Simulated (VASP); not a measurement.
A convergence study with VASP on Ni (fcc): one setting is varied, all else stays as given below, so the limit is that of these other settings. Each run relaxes cell and ions from the cell shown. The overall sign of the ferromagnetic moment is arbitrary, so only its size counts.

```yaml
crystal:
  lattice:
    - [0.00000, 1.76000, 1.76000]
    - [1.76000, 0.00000, 1.76000]
    - [1.76000, 1.76000, 0.00000]
  atoms:
    - { symbol: Ni, position: [0.00000, 0.00000, 0.00000], spin: 0.8 }
```

These are LDA (Ceperley-Alder, Perdew-Zunger), VASP's LDA PAW potentials (set 64) (plane waves; VASP) values and carry that method's errors. The tightest run used: 550 eV cut-off, 23×23×23 Γ-centred mesh, first-order Methfessel-Paxton smearing of 0.10 eV, potentials Ni.

```tsv
setting	relaxed volume (Å³/atom)	E (eV/atom)	moment (μB)	irreducible k-points
2×2×2 mesh	11.537	-4.1917	-1.255	3
3×3×3 mesh	10.412	-6.3858	1.111	4
4×4×4 mesh	9.886	-6.6679	0.594	8
6×6×6 mesh	9.992	-6.6075	0.640	16
7×7×7 mesh	9.984	-6.5817	0.425	20
8×8×8 mesh	10.042	-6.5739	0.699	29
9×9×9 mesh	9.990	-6.5918	0.502	35
```

Task: These are the cheaper rows. Estimate the results at 23×23×23 mesh, and how far the last row shown lies from them.

Result: 
| quantity | tightest run | last row shown is off by |
|---|---|---|
| relaxed volume (Å³/atom) | 10.018 | -0.028 |
| E (eV/atom) | -6.5800 | -0.0118 |
| moment (μB) | 0.585 | -0.083 |

The compound is Ni in the fcc structure.
